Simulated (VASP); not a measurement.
VASP input:

File KPOINTS:
```
Automatic mesh
0
Gamma
10 10 10
0 0 0
```

POSCAR:
```
Be5Au
1
   -0.0000000000     3.0557799353     3.0557799353
    3.0557799353     0.0000000000     3.0557799353
    3.0557799353     3.0557799353     0.0000000000
Be Au
5 1
Direct
  0.2500000000   0.2500000000   0.2500000000
  0.6247043923   0.6247043923   0.6247043923
  0.1258868233   0.6247043923   0.6247043923
  0.6247043923   0.1258868233   0.6247043923
  0.6247043923   0.6247043923   0.1258868233
  1.0000000000   1.0000000000   0.0000000000
```

### INCAR
```
SYSTEM = Be5Au
PREC = Accurate
ENCUT = 400
EDIFF = 1E-7
NELM = 100
ALGO = Normal
LREAL = .FALSE.
LASPH = .TRUE.
ISMEAR = -5
GGA = PE
LMAXMIX = 6
LWAVE = .FALSE.
LCHARG = .TRUE.
LORBIT = 11
NEDOS = 601
ISIF = 2
LEFG = .TRUE.
```

POTCAR, in this order: Be Au (PBE.64 set). Program: vasp_std.

Write an equivalent input for the unnamed code.

One equivalent input (not run):
Unnamed-code input:
```yaml
crystal:
  lattice:
    - [0.0000000, 3.0557799, 3.0557799]
    - [3.0557799, 0.0000000, 3.0557799]
    - [3.0557799, 3.0557799, 0.0000000]
  atoms:
    - { symbol: Be, position: [0.2500000, 0.2500000, 0.2500000] }
    - { symbol: Be, position: [0.6247044, 0.6247044, 0.6247044] }
    - { symbol: Be, position: [0.1258868, 0.6247044, 0.6247044] }
    - { symbol: Be, position: [0.6247044, 0.1258868, 0.6247044] }
    - { symbol: Be, position: [0.6247044, 0.6247044, 0.1258868] }
    - { symbol: Au, position: [1.0000000, 1.0000000, 0.0000000] }
kpoints:
  mp_grid: { grid: [10, 10, 10] }
hamiltonian:
  xc: pbe
  pseudopotentials: { kind: paw }
scf:
  occupations: { method: tetrahedron }
  max_iter: 100
output: { forces: true, stress: true, eigenvalues: true }
```
What does not carry over: each code has its own PAW files, so the cut-off isn't converted (ENCUT is set for VASP's; basis.ecutwfc is left out, and the unnamed code then takes the one that its files recommend); the unnamed code stops its SCF on the density residual and VASP on the energy change (EDIFF); the field gradients of LEFG aren't asked of the other code.

The compound is Be5Au in the sg216 structure. It was relaxed first.
